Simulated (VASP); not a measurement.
Here is the system:

```yaml
crystal:
  lattice:
    - [0.00000, 3.17997, 3.17997]
    - [3.17997, 0.00000, 3.17997]
    - [3.17997, 3.17997, 0.00000]
  atoms:
    - { symbol: Mg, position: [0.25000, 0.25000, 0.25000] }
    - { symbol: Mg, position: [0.75000, 0.75000, 0.75000] }
    - { symbol: Si, position: [0.00000, 0.00000, 0.00000] }
```

All values below come from PBE GGA, VASP's PBE PAW potentials (set 64) (plane waves; VASP). Numerical set-up: 480 eV cut-off, 6×6×6 Γ-centred mesh, Gaussian smearing of 0.050 eV, potentials Mg Si.

Each relaxation starts from this cell; other phases were not tried.

Problem. The cell is relaxed at 2 GPa. What happens?

Solution. The volume per atom goes from 21.44 to 20.71 Å³ (-3.4 %), and the conventional cubic cell becomes a = 6.2872 Å, b = 6.2872 Å, c = 6.2872 Å, α = 90.00°, β = 90.00°, γ = 90.00°, space group Fm-3m. The gap on the mesh goes from 0.21 to 0.16 eV.

Problem. The cell is relaxed at 20 GPa. What happens?

Solution. The volume per atom goes from 21.44 to 17.01 Å³ (-20.7 %), and the conventional cubic cell becomes a = 5.888 Å, b = 5.888 Å, c = 5.888 Å, α = 90.00°, β = 90.00°, γ = 90.00°, space group Fm-3m. The gap on the mesh, 0.21 eV at the start, closes.

Failed runs are left out, and for metals the shear rows, which the mesh's noise covers.

The compound is Mg2Si in the antifluorite structure.
